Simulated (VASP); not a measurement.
Calculation: PBE GGA, VASP's PBE PAW potentials (set 64) (plane waves; VASP).

A VASP calculation is set up with these files.

File POSCAR:
```
MnSb
1
    2.0604710000    -3.6100190000     0.0000000000
    2.0604710000     3.6100190000     0.0000000000
    0.0000000000     0.0000000000     5.9004630000
Mn Sb
2 2
Direct
  0.0000000000   0.0000000000   0.5000000000
  0.0000000000   0.0000000000   0.0000000000
  0.3333330000   0.6666670000   0.2500000000
  0.6769530000   0.3436190000   0.7500000000
```

INCAR:
```
! general
SYSTEM  = MnSb
PREC    = Accurate
ENCUT   = 400
LREAL   = .FALSE.
LASPH   = .TRUE.

! electronic loop
EDIFF   = 1E-6
NELM    = 100
ALGO    = Normal
LMAXMIX = 4

! smearing
ISMEAR  = 1
SIGMA   = 0.1

! functional
GGA     = PE

! spin
ISPIN   = 2
MAGMOM  = 2*3.6 2*0.0
NUPDOWN = 2

! ions
ISIF    = 2

! output
LWAVE   = .FALSE.
LCHARG  = .FALSE.
LORBIT  = 10
```

**KPOINTS**
```
K-points
0
Gamma
  8 8 5
```

POTCAR, in this order: Mn_pv Sb (PBE.64 set). Program: vasp_std.

What VASP printed:

### OSZICAR
```
       N       E                     dE             d eps       ncg     rms          rms(c)
DAV:   1     0.265156498318E+03    0.26516E+03   -0.16916E+04 12408   0.113E+03
DAV:   2    -0.104490924348E+02   -0.27561E+03   -0.26684E+03 11080   0.334E+02
DAV:   3    -0.247035969080E+02   -0.14255E+02   -0.13778E+02 12292   0.831E+01
DAV:   4    -0.250199917904E+02   -0.31639E+00   -0.31460E+00 11906   0.122E+01
DAV:   5    -0.250263419218E+02   -0.63501E-02   -0.63472E-02 12114   0.203E+00    0.243E+01
DAV:   6    -0.328164503320E+02   -0.77901E+01   -0.51925E+01 11188   0.649E+01    0.321E+01
DAV:   7    -0.245847494589E+02    0.82317E+01   -0.51993E+01 10964   0.563E+01    0.807E+00
DAV:   8    -0.245327941868E+02    0.51955E-01   -0.19167E+00 10940   0.846E+00    0.249E+00
DAV:   9    -0.245327791733E+02    0.15013E-04   -0.16829E-01 11626   0.260E+00    0.120E+00
DAV:  10    -0.245418386881E+02   -0.90595E-02   -0.41848E-02 12128   0.107E+00    0.688E-01
DAV:  11    -0.245466238534E+02   -0.47852E-02   -0.56227E-02 12138   0.111E+00    0.525E-01
DAV:  12    -0.245542387101E+02   -0.76149E-02   -0.25850E-02 13078   0.865E-01    0.417E-01
DAV:  13    -0.245576806943E+02   -0.34420E-02   -0.23027E-02 13954   0.715E-01    0.300E-01
DAV:  14    -0.245583949784E+02   -0.71428E-03   -0.21066E-02 13852   0.714E-01    0.169E-01
DAV:  15    -0.245621981233E+02   -0.38031E-02   -0.23103E-03 10666   0.469E-01    0.692E-02
DAV:  16    -0.245623599775E+02   -0.16185E-03   -0.48880E-04 12908   0.118E-01    0.458E-02
DAV:  17    -0.245624323652E+02   -0.72388E-04   -0.25414E-04 13846   0.741E-02    0.424E-02
DAV:  18    -0.245624641091E+02   -0.31744E-04   -0.23570E-05 10744   0.387E-02    0.406E-02
DAV:  19    -0.245622592239E+02    0.20489E-03   -0.58278E-04 13452   0.138E-01    0.418E-02
DAV:  20    -0.245622745643E+02   -0.15340E-04   -0.19649E-04 14866   0.709E-02    0.316E-02
DAV:  21    -0.245622040646E+02    0.70500E-04   -0.55486E-04 14006   0.115E-01    0.311E-02
DAV:  22    -0.245622487133E+02   -0.44649E-04   -0.34413E-04 14760   0.868E-02    0.253E-02
DAV:  23    -0.245623269676E+02   -0.78254E-04   -0.12119E-04 13450   0.541E-02    0.157E-02
DAV:  24    -0.245623653052E+02   -0.38338E-04   -0.22244E-05 10680   0.383E-02    0.580E-03
DAV:  25    -0.245623619077E+02    0.33974E-05   -0.31580E-05 11560   0.360E-02    0.551E-03
DAV:  26    -0.245623589972E+02    0.29106E-05   -0.27384E-05 11278   0.256E-02    0.630E-03
DAV:  27    -0.245623656723E+02   -0.66752E-05   -0.31832E-06  7158   0.142E-02    0.262E-03
DAV:  28    -0.245623667953E+02   -0.11229E-05   -0.89608E-07  5380   0.984E-03    0.614E-04
DAV:  29    -0.245623666310E+02    0.16421E-06   -0.64554E-07  5352   0.515E-03
   1 F= -.24562367E+02 E0= -.24562464E+02  d E =0.291245E-03  mag=     2.0000
```

OUTCAR:
```
------------------------ aborting loop because EDIFF is reached ----------------------------------------
  FORCE on cell =-STRESS in cart. coord.  units (eV):
  Direction    XX          YY          ZZ          XY          YZ          ZX
  --------------------------------------------------------------------------------------
  Total       -7.1789260     -7.6334818     -9.8535918      0.0611748      0.0000000      0.0000000
  in kB     -131.0321834   -139.3288893   -179.8510875      1.1165823      0.0000000      0.0000000
  external PRESSURE =    -150.0707201 kB  Pullay stress =       0.0000000 kB
  volume of cell :       87.78
      direct lattice vectors                 reciprocal lattice vectors
     2.060471000 -3.610019000  0.000000000     0.242662964 -0.138503426  0.000000000
     2.060471000  3.610019000  0.000000000     0.242662964  0.138503426  0.000000000
     0.000000000  0.000000000  5.900463000     0.000000000  0.000000000  0.169478226
 POSITION                                       TOTAL-FORCE (eV/Angst)
 -----------------------------------------------------------------------------------
      0.00000      0.00000      2.95023         0.066205      0.002926     -0.002218
      0.00000      0.00000      0.00000         0.066205      0.002926      0.002218
      2.06047      1.20334      1.47512        -0.047225      0.083124      0.000000
      2.10286     -1.20334      4.42535        -0.085185     -0.088976      0.000000
 -----------------------------------------------------------------------------------
    total drift:                               -0.000047      0.000053      0.000000
  FREE ENERGIE OF THE ION-ELECTRON SYSTEM (eV)
  ---------------------------------------------------
  free  energy   TOTEN  =       -24.5623666310 eV

  energy  without entropy=      -24.5626578760  energy(sigma->0) =      -24.56246371

 total charge

# of ion       s       p       d       tot
------------------------------------------
    1        0.255   6.174   5.121  11.550
    2        0.255   6.174   5.121  11.550
    3        1.123   1.210   0.047   2.380
    4        1.123   1.210   0.047   2.380
--------------------------------------------------
tot          2.756  14.769  10.336  27.861

 magnetization (x)

# of ion       s       p       d       tot
------------------------------------------
    1        0.005  -0.003   1.161   1.163
    2        0.005  -0.003   1.161   1.163
    3       -0.008  -0.087  -0.004  -0.100
    4       -0.008  -0.087  -0.004  -0.099
--------------------------------------------------
tot         -0.005  -0.180   2.313   2.127
```
(Selected blocks of OUTCAR.)

File OUTCAR:
```
 val. band max:        7.4030972230   @ k =  -0.2500   0.2500   0.4000

 cond. band min:       6.7383721147   @ k =   0.2500   0.5000   0.0000


 Fermi energy:         6.7299289724

 spin component 1

 k-point     1 :       0.0000    0.0000    0.0000
  band No.  band energies     occupation
      1     -41.2949      1.00000
      2     -41.2545      1.00000
      3     -41.1361      1.00000
      4     -41.1282      1.00000
      5     -41.0986      1.00000
      6     -41.0673      1.00000
      7      -4.0231      1.00000
      8      -1.3370      1.00000
      9       2.0688      1.00000
     10       4.3641      1.00000
     11       4.4667      1.00000
     12       5.2834      1.00000
     13       5.2984      1.00000
     14       5.5458      1.00000
     15       5.7669      1.00000
     16       6.2645      1.00000
     17       6.4800      1.00116
     18       6.5328      1.00876
     19       7.9381     -0.00000
     20       7.9609     -0.00000
     21       8.0545     -0.00000
     22       9.7357      0.00000
     23      10.1599      0.00000
     24      10.2727      0.00000
     25      10.5837      0.00000
     26      11.9714      0.00000

 k-point     2 :       0.1250    0.0000    0.0000
  band No.  band energies     occupation
      1     -41.2947      1.00000
      2     -41.2547      1.00000
      3     -41.1361      1.00000
      4     -41.1282      1.00000
      5     -41.0985      1.00000
      6     -41.0674      1.00000
      7      -3.8618      1.00000
      8      -1.3150      1.00000
      9       2.2625      1.00000
     10       4.3784      1.00000
     11       4.4031      1.00000
     12       5.1346      1.00000
     13       5.2128      1.00000
     14       5.3919      1.00000
     15       5.8088      1.00000
     16       6.1089      1.00000
     17       6.4188      1.00005
     18       6.5346      1.00928
     19       7.2192     -0.00000
     20       7.6015     -0.00000
...
```

The moments were started parallel, and other spin orders were not tried in this run. Unless said otherwise, spin-orbit coupling is left out, though it shifts the bands of the heavy elements here.

The compound is MnSb in the NiAs type structure. The cell was not relaxed at this level, atoms are displaced from their ideal sites. The run is one of a series of settings (NUPDOWN = 2 against the base run), some of them coarse on purpose.
